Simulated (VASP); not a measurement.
An input for the unnamed code (written as the equivalent of a VASP run, and not itself run):

Unnamed-code input:
```yaml
crystal:
  lattice:
    - [0.0000000, 2.2844008, 2.2844008]
    - [2.2844008, 0.0000000, 2.2844008]
    - [2.2844008, 2.2844008, 0.0000000]
  atoms:
    - { symbol: Nb, position: [0.0000000, 0.0000000, 0.0000000] }
    - { symbol: C, position: [0.5000000, 0.5000000, 0.5000000] }
kpoints:
  mp_grid: { grid: [14, 14, 14] }
hamiltonian:
  xc: r2scan
  pseudopotentials: { kind: paw }
scf:
  occupations: { method: methfessel_paxton, width: 0.1 }
  max_iter: 100
output: { forces: true, stress: true, eigenvalues: true }
```

Problem. Write the VASP files for the same calculation (r2SCAN).

Solution. One answer among several that fit: 
File POSCAR:
```
NbC
1
    0.0000000000     2.2844008440     2.2844008440
    2.2844008440     0.0000000000     2.2844008440
    2.2844008440     2.2844008440     0.0000000000
Nb C
1 1
Direct
  0.0000000000   0.0000000000   0.0000000000
  0.5000000000   0.5000000000   0.5000000000
```

### KPOINTS
```
Automatic
0
G
14 14 14
```

INCAR:
```
SYSTEM = NbC
PREC = Accurate
ENCUT = 520
EDIFF = 1E-7
NELM = 100
ALGO = Normal
LREAL = .FALSE.
LASPH = .TRUE.
ISMEAR = 1
SIGMA = 0.1
METAGGA = R2SCAN
LMIXTAU = .TRUE.
LMAXMIX = 4
LWAVE = .FALSE.
LCHARG = .FALSE.
ISIF = 2
```

POTCAR, in this order: Nb_sv C (PBE.64 set). Program: vasp_std.

The two are equivalent in intent, not identical: each code has its own PAW files, so the cut-off isn't converted (ENCUT is set for VASP's; basis.ecutwfc is left out, and the unnamed code then takes the one that its files recommend); the unnamed code stops its SCF on the density residual and VASP on the energy change (EDIFF).

The compound is NbC in the rock salt structure. This cell is one point of a volume scan, at 1.06 of the reference volume.
